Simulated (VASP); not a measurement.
OSZICAR of a VASP run on ZnSiP₂ (chalcopyrite):

OSZICAR:
```
       N       E                     dE             d eps       ncg     rms          rms(c)
DAV:   1     0.325821140235E+03    0.32582E+03   -0.22841E+04  1860   0.172E+03
DAV:   2    -0.822368814365E+01   -0.33404E+03   -0.32563E+03  1937   0.370E+02
DAV:   3    -0.429614380263E+02   -0.34738E+02   -0.34185E+02  2225   0.118E+02
DAV:   4    -0.440431554779E+02   -0.10817E+01   -0.10783E+01  2253   0.213E+01
DAV:   5    -0.440691590811E+02   -0.26004E-01   -0.25997E-01  2308   0.332E+00    0.137E+01
DAV:   6    -0.424413977063E+02    0.16278E+01   -0.49222E+00  2533   0.639E+01    0.934E+00
DAV:   7    -0.423291118231E+02    0.11229E+00   -0.38256E+00  2091   0.140E+01    0.436E+00
DAV:   8    -0.423003045103E+02    0.28807E-01   -0.10202E-01  2579   0.212E+00    0.166E+00
DAV:   9    -0.422906177601E+02    0.96868E-02   -0.38579E-02  2497   0.277E+00    0.209E-01
DAV:  10    -0.422900359257E+02    0.58183E-03   -0.42537E-03  2913   0.970E-01    0.173E-01
DAV:  11    -0.422900522200E+02   -0.16294E-04   -0.69048E-04  2238   0.156E-01    0.667E-02
DAV:  12    -0.422900465503E+02    0.56697E-05   -0.47977E-05  2699   0.595E-02    0.329E-02
DAV:  13    -0.422900490008E+02   -0.24505E-05   -0.92675E-05  2983   0.949E-02    0.183E-02
DAV:  14    -0.422900437401E+02    0.52607E-05   -0.29488E-05  2646   0.701E-02    0.120E-02
DAV:  15    -0.422900437295E+02    0.10569E-07   -0.23211E-06  1796   0.796E-03
   1 F= -.33566213E+02 E0= -.33566213E+02  d E =-.335662E+02
       N       E                     dE             d eps       ncg     rms          rms(c)
DAV:   1    -0.444357417774E+02   -0.21457E+01   -0.37704E+01  2443   0.101E+02    0.126E+01
DAV:   2    -0.419601628266E+02    0.24756E+01   -0.16416E+01  2085   0.121E+02    0.475E+00
DAV:   3    -0.417017124810E+02    0.25845E+00   -0.18056E+00  2301   0.229E+01    0.239E+00
DAV:   4    -0.416076174173E+02    0.94095E-01   -0.51452E-01  2527   0.526E+00    0.963E-01
DAV:   5    -0.415971662906E+02    0.10451E-01   -0.57069E-02  2444   0.519E+00    0.682E-01
DAV:   6    -0.415957162001E+02    0.14501E-02   -0.11398E-02  2695   0.780E-01    0.448E-01
DAV:   7    -0.415949998014E+02    0.71640E-03   -0.13482E-03  2956   0.446E-01    0.108E-01
DAV:   8    -0.415948665255E+02    0.13328E-03   -0.59452E-04  2881   0.595E-01    0.425E-02
DAV:   9    -0.415949196176E+02   -0.53092E-04   -0.53002E-04  2636   0.169E-01    0.465E-02
DAV:  10    -0.415949166299E+02    0.29877E-05   -0.26837E-05  2183   0.558E-02    0.279E-02
DAV:  11    -0.415949113269E+02    0.53030E-05   -0.87822E-06  2365   0.345E-02    0.101E-02
DAV:  12    -0.415949094048E+02    0.19221E-05   -0.59790E-06  1899   0.493E-02    0.538E-03
DAV:  13    -0.415949096730E+02   -0.26825E-06   -0.38034E-06  1899   0.110E-02
   2 F= -.33544613E+02 E0= -.33544613E+02  d E =0.215999E-01
       N       E                     dE             d eps       ncg     rms          rms(c)
DAV:   1    -0.427409710898E+02   -0.11461E+01   -0.10448E+01  2443   0.584E+01    0.605E+00
DAV:   2    -0.421474275235E+02    0.59354E+00   -0.28265E+00  2366   0.377E+01    0.236E+00
DAV:   3    -0.420794456807E+02    0.67982E-01   -0.12275E-01  2106   0.247E+00    0.134E+00
DAV:   4    -0.420497065555E+02    0.29739E-01   -0.47506E-02  2071   0.113E+00    0.225E-01
DAV:   5    -0.420485370884E+02    0.11695E-02   -0.48074E-03  2636   0.140E+00    0.162E-01
DAV:   6    -0.420483121338E+02    0.22495E-03   -0.20455E-03  2197   0.289E-01    0.567E-02
DAV:   7    -0.420483073570E+02    0.47768E-05   -0.96967E-05  2610   0.945E-02    0.271E-02
DAV:   8    -0.420483058881E+02    0.14690E-05   -0.41910E-05  2994   0.823E-02    0.831E-03
DAV:   9    -0.420483074478E+02   -0.15598E-05   -0.15657E-05  2196   0.277E-02    0.465E-03
DAV:  10    -0.420483074349E+02    0.12957E-07   -0.28166E-07  1245   0.384E-03
   3 F= -.33651545E+02 E0= -.33651545E+02  d E =-.853320E-01
       N       E                     dE             d eps       ncg     rms          rms(c)
DAV:   1    -0.420420781222E+02    0.62293E-02   -0.35041E-03  2429   0.103E+00    0.113E-01
DAV:   2    -0.420418717161E+02    0.20641E-03   -0.11005E-03  2352   0.826E-01    0.424E-02
DAV:   3    -0.420418475441E+02    0.24172E-04   -0.37739E-05  2441   0.852E-02    0.234E-02
DAV:   4    -0.420418377585E+02    0.97856E-05   -0.22241E-05  2063   0.213E-02    0.518E-03
DAV:   5    -0.420418373482E+02    0.41022E-06   -0.11220E-06  1197   0.187E-02
   4 F= -.33651532E+02 E0= -.33651532E+02  d E =-.853185E-01
       N       E                     dE             d eps       ncg     rms          rms(c)
DAV:   1    -0.420401330703E+02    0.17047E-02   -0.29655E-02  1860   0.822E-01    0.118E-01
DAV:   2    -0.420402581332E+02   -0.12506E-03   -0.23177E-03  2593   0.392E-01    0.572E-02
DAV:   3    -0.420402357980E+02    0.22335E-04   -0.97172E-05  2361   0.104E-01    0.329E-02
DAV:   4    -0.420402295239E+02    0.62741E-05   -0.36509E-05  2483   0.417E-02    0.133E-02
DAV:   5    -0.420402294082E+02    0.11570E-06   -0.48339E-06  2093   0.151E-02
   5 F= -.33652288E+02 E0= -.33652288E+02  d E =-.756211E-03
       N       E                     dE             d eps       ncg     rms          rms(c)
DAV:   1    -0.420393193751E+02    0.91015E-03   -0.49355E-03  1867   0.336E-01    0.497E-02
DAV:   2    -0.420393411733E+02   -0.21798E-04   -0.39010E-04  2617   0.162E-01    0.238E-02
DAV:   3    -0.420393376897E+02    0.34836E-05   -0.16419E-05  2346   0.432E-02    0.134E-02
DAV:   4    -0.420393366719E+02    0.10178E-05   -0.55472E-06  2180   0.167E-02    0.540E-03
DAV:   5    -0.420393366412E+02    0.30666E-07   -0.71518E-07  1126   0.615E-03
   6 F= -.33652364E+02 E0= -.33652364E+02  d E =-.832414E-03
```

Question: Which electronic solver shows in the log?

Answer: It is blocked Davidson (ALGO = Normal, or the opening steps of other solvers). The INCAR had ALGO = Normal.

Question: Can the final energy be trusted as converged?

Answer: The calculation finished and met its thresholds. It stopped with EDIFF = 1E-6, NELM = 100, NSW = 40 and EDIFFG = -0.02 after 6 ionic steps (LDA (Ceperley-Alder, Perdew-Zunger), plane waves, VASP's LDA PAW potentials (set 64)). Energy and stress use the plane-wave basis of the starting cell.

The compound is ZnSiP2 in the chalcopyrite structure. This run relaxes it under an external pressure of 10 GPa. Symmetry was kept, so distortions that lower it aren't found.
